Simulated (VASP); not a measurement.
# SrCa (Pm-3m) in VASP: notebook

SrCa is run at these levels: PBEsol; tasks: single point.

All numbers are computed with VASP 6.6.1; they aren't measurements. Logs are shortened: lines on timing, memory, paths and dates and some standing lists are left out, and cuts for length are marked.

**1. The cell of the first run**

Symmetry: Pm-3m, No. 221, cubic system. The conventional cell has a = 4.494 Å, b = 4.494 Å, c = 4.494 Å, α = 90.00°, β = 90.00°, γ = 90.00°. Sr (site symmetry m-3m) has 8 Ca at 3.89 Å and 6 Sr at 4.49 Å within 5.1 Å. Within 5.1 Å of Ca (site symmetry m-3m) lie 8 Sr at 3.89 Å and 6 Ca at 4.49 Å.

**2. Single point, PBEsol**

Contents of INCAR:

```
  PREC = Accurate
  ENCUT = 520
  EDIFF = 1E-7
  ISMEAR = 0
  SIGMA = 0.05
  LREAL = F
  LASPH = T
  NELM = 100
  ALGO = Normal
  ISIF = 2
  LWAVE = F
  LCHARG = F
  GGA = PS
  NBANDS = 17
```

Contents of KPOINTS:

```
Automatic mesh
0
Gamma
  9 9 9
```

Contents of POSCAR:

```
SrCa
1.0
    4.4943640695      0.0000000000      0.0000000000
    0.0000000000      4.4943640695      0.0000000000
    0.0000000000      0.0000000000      4.4943640695
Sr Ca
1 1
Direct
    0.0000000000      0.0000000000      0.0000000000
    0.5000000000      0.5000000000      0.5000000000
```

Potentials or basis: VASP PAW PBE potentials, release 64 (Sr_sv, Ca_sv).

Command:

```bash
cat potpaw_PBE.64/Sr_sv/POTCAR potpaw_PBE.64/Ca_sv/POTCAR > POTCAR
mpirun -np 1 vasp_std > vasp.out
```

OUTCAR:

```text
PREC = Accurate
   ENCUT = 520
   EDIFF = 1E-7
   ISMEAR = 0
   LREAL = F
   LASPH = T
   NELM = 100
   ISIF = 2
   GGA = PS

 ion  position               nearest neighbor table
   1  0.000  0.000  0.000-   2 3.89   2 3.89   2 3.89   2 3.89   2 3.89   2 3.89   2 3.89   2 3.89

   2  0.500  0.500  0.500-   1 3.89   1 3.89   1 3.89   1 3.89   1 3.89   1 3.89   1 3.89   1 3.89

  LATTYP: Found a simple cubic cell.
 ALAT       =     4.4943640695

  Lattice vectors:

 A1 = (   4.4943640695,   0.0000000000,   0.0000000000)
 A2 = (   0.0000000000,   4.4943640695,   0.0000000000)
 A3 = (   0.0000000000,   0.0000000000,   4.4943640695)

Analysis of symmetry for initial positions (statically):
=====================================================================
 Subroutine PRICEL returns:
 Original cell was already a primitive cell.

 Routine SETGRP: Setting up the symmetry group for a
 simple cubic supercell.

 Subroutine GETGRP returns: Found 48 space group operations
 (whereof 48 operations were pure point group operations)
 out of a pool of 48 trial point group operations.

The static configuration has the point symmetry O_h .

Analysis of symmetry for dynamics (positions and initial velocities):
=====================================================================
 Subroutine PRICEL returns:
 Original cell was already a primitive cell.

 Routine SETGRP: Setting up the symmetry group for a
 simple cubic supercell.

 Subroutine GETGRP returns: Found 48 space group operations
 (whereof 48 operations were pure point group operations)
 out of a pool of 48 trial point group operations.

The dynamic configuration has the point symmetry O_h .

 Subroutine INISYM returns: Found 48 space group operations
 (whereof 48 operations are pure point group operations),
 and found     1 'primitive' translations

----------------------------------------------------------------------------------------

                                     Primitive cell

  volume of cell :      90.7830

  direct lattice vectors                    reciprocal lattice vectors
     4.494364069  0.000000000  0.000000000     0.222500889  0.000000000  0.000000000
[... 80 lines left out ...]
   ISPIN  =      1    spin polarized calculation?
   LNONCOLLINEAR =      F non collinear calculations
   LSORBIT =      F    spin-orbit coupling
   LASPH  =      T    aspherical Exc in radial PAW
   ENCUT  =  520.0 eV  38.22 Ry    6.18 a.u.   8.36  8.36  8.36*2*pi/ulx,y,z
   NELM   =    100;   NELMIN=  2; NELMDL= -5     # of ELM steps
   EDIFF  = 0.1E-06   stopping-criterion for ELM
   LREAL  =      F    real-space projection
   EDIFFG = 0.1E-05   stopping-criterion for IOM
   NSW    =      0    number of steps for IOM
   IBRION =     -1    ionic relax: 0-MD 1-quasi-New 2-CG
   NFREE  =      0    steps in history (QN), initial steepest desc. (CG)
   ISIF   =      2    stress and relaxation
   ISYM   =      2    0-nonsym 1-usesym 2-fastsym
   POTIM  = 0.5000    time-step for ionic-motion
   TEBEG  =    0.0;   TEEND  =   0.0 temperature during run
   PSTRESS=    0.0 pullay stress
   NELECT =      20.0000    total number of electrons
   NUPDOWN=      -1.0000    fix difference up-down
   EMIN   =  10.00;   EMAX   =-10.00  energy-range for DOS
   EFERMI =   0.00;   METHOD = LEGACY
   ISMEAR =     0;   SIGMA  =   0.05  broadening in eV -4-tet -1-fermi 0-gaus
   EFERMI_NEDOS =   21; number of points for ismear=-14 and -15
   IALGO  =     38    algorithm
   IMIX   =      4    mixing-type and parameters
     AMIX     =   0.40;   BMIX     =  1.00
     AMIX_MAG =   1.60;   BMIX_MAG =  1.00
  volume/ion in A,a.u.               =      45.39       306.32
  Fermi-wavevector in a.u.,A,eV,Ry     =   0.988743  1.868453 13.301218  0.977612
  Thomas-Fermi vector in A             =   2.120291
   LORBIT       =      0    0 simple, 1 ext, 2 COOP (PROOUT), +10 PAW based schemes
   GGA     = PS    functional components
   LHFCALC =     F    Hartree Fock is set to
   AEXX    =    0.0000 exact exchange contribution
   IVDW    =     0    specifies the selected vdW correction
   LEPSILON=     F    determine dielectric tensor
   LRPA    =     F    only Hartree local field effects (RPA)
 non-spin polarized calculation
 Gauss-broadening in eV      SIGMA  =   0.05
  energy-cutoff  :      520.00
  volume of cell :       90.78
 maximum number of plane-waves:      2469
 NGX is ok and might be reduce to    36
   NGX = 17   NGY = 17   NGZ = 17

 number of electron      19.9999998 magnetization

 Free energy of the ion-electron system (eV)
  ---------------------------------------------------
  ext. energy  EPLUGINS =         0.00000000
  ---------------------------------------------------
  free energy    TOTEN  =        -3.92946946 eV

  energy without entropy =       -3.92613678  energy(sigma->0) =       -3.92780312

 E-fermi :   1.9414     XC(G=0):  -7.8152

 val. band max:        1.9155781978   @ k =   0.2222   0.2222   0.0000
 cond. band min:       1.9522190215   @ k =   0.2222   0.2222   0.1111
 fundamental gap:      0.0366408237
 Fermi energy:         1.9414164706

 k-point     1 :       0.0000    0.0000    0.0000
  band No.  band energies     occupation
      1     -40.0238      2.00000
      2     -34.2233      2.00000
      3     -21.0858      2.00000
      4     -21.0858      2.00000
      5     -21.0858      2.00000
      6     -16.2182      2.00000
[... 457 lines left out ...]
      4     -21.0970      2.00000
      5     -21.0848      2.00000
      6     -16.2774      2.00000
[... 9 lines left out ...]
     16       5.3558      0.00000
     17       5.4541      0.00000

 [... further k-points ...]

------------------------ aborting loop because EDIFF is reached ----------------------------------------

  FORCE on cell =-STRESS in cart. coord.  units (eV):
  Direction    XX          YY          ZZ          XY          YZ          ZX
  --------------------------------------------------------------------------------------
  -------------------------------------------------------------------------------------
  Total       -0.0094829     -0.0094829     -0.0094829      0.0000000      0.0000000     -0.0000000
  in kB       -0.1673577     -0.1673577     -0.1673577      0.0000000      0.0000000     -0.0000000
  external PRESSURE =      -0.1673577 kB  Pullay stress =       0.0000000 kB

 VOLUME and BASIS-vectors are now :
 -----------------------------------------------------------------------------
  energy-cutoff  :      520.00
  volume of cell :       90.78
      direct lattice vectors                 reciprocal lattice vectors
     4.494364069  0.000000000  0.000000000     0.222500889  0.000000000  0.000000000
     0.000000000  4.494364069  0.000000000     0.000000000  0.222500889  0.000000000
     0.000000000  0.000000000  4.494364069     0.000000000  0.000000000  0.222500889

 POSITION                                       TOTAL-FORCE (eV/Angst)
 -----------------------------------------------------------------------------------
      0.00000      0.00000      0.00000         0.000000      0.000000      0.000000
      2.24718      2.24718      2.24718         0.000000      0.000000      0.000000
 -----------------------------------------------------------------------------------
    total drift:                                0.000000      0.000000      0.000000

  FREE ENERGIE OF THE ION-ELECTRON SYSTEM (eV)
  ---------------------------------------------------
  free  energy   TOTEN  =        -3.9294694637 eV

  energy  without entropy=       -3.9261367823  energy(sigma->0) =       -3.92780312
```

stdout:

```text
POSCAR found type information on POSCAR SrCa
 POSCAR found :  2 types and       2 ions
 scaLAPACK will be used
 -----------------------------------------------------------------------------
|                                                                             |
|                                                                             |
|     You enforced a specific xc type in the INCAR file but a different       |
|     I HOPE YOU KNOW WHAT YOU ARE DOING!                                     |
|                                                                             |
 -----------------------------------------------------------------------------

 LDA part: xc-table for (Slater+PW92), standard interpolation
 POSCAR, INCAR and KPOINTS ok, starting setup
 FFT: planning ... GRIDC
 FFT: planning ... GRID_SOFT
 FFT: planning ... GRID
 WAVECAR not read
 entering main loop
```

It took 26 s on 1 thread of Intel Xeon Platinum 8488C (Sapphire Rapids), shared host; peak memory 0.24 GiB.

Results:

- Free energy: -3.9295 eV
- Pressure: 0.0 GPa
- Band gap on the k mesh: zero (bands 10 and 11 overlap by 0.30 eV)

Caveat: the PAW data sets were made with another functional, which shifts forces and pressure a little.

**3. Single point, PBEsol**

This run uses another cell than the first one, of 46.30 Å³/atom.

Contents of INCAR:

```
SYSTEM = SrCa
PREC = Accurate
ENCUT = 520
EDIFF = 1E-6
ISMEAR = 0
SIGMA = 0.05
LREAL = .FALSE.
LASPH = .TRUE.
NELM = 80
ALGO = Normal
ISIF = 2
LWAVE = .FALSE.
LCHARG = .TRUE.
GGA = PS
LELF = .TRUE.
LVHAR = .TRUE.
NBANDS = 17
```

Contents of KPOINTS:

```
Automatic mesh
0
G
  9 9 9
  0 0 0
```

Contents of POSCAR:

```
SrCa
1.0
    4.5241289374      0.0000000000      0.0000000000
    0.0000000000      4.5241289374      0.0000000000
    0.0000000000      0.0000000000      4.5241289374
Sr Ca
1 1
Direct
    0.0000000000      0.0000000000      0.0000000000
    0.5000000000      0.5000000000      0.5000000000
```

Potentials or basis: VASP PAW PBE potentials, release 64 (Sr_sv, Ca_sv).

Command:

```bash
cat potpaw_PBE.64/Sr_sv/POTCAR potpaw_PBE.64/Ca_sv/POTCAR > POTCAR
mpirun -np 1 vasp_std > vasp.out
```

Wall time 24 s (1 thread of Intel Xeon Platinum 8488C (Sapphire Rapids), shared host); peak memory 0.23 GiB.

It converged, with:

```yaml
Free_energy: -3.9278 eV
Pressure: -0.3 GPa
Band_gap_on_the_k_mesh: zero (bands 10 and 11 overlap by 0.27 eV)
```

Levels at points of the mesh, in eV from the Fermi level:
```csv
k point,band 7,band 8,band 9,band 10,band 11,band 12,band 13,band 14
"(0.00, 0.00, 0.00)",-18.21,-18.21,-3.94,-0.12,-0.12,2.29,2.29,2.29
```

Caveat: the PAW data sets were made with another functional, which shifts forces and pressure a little.
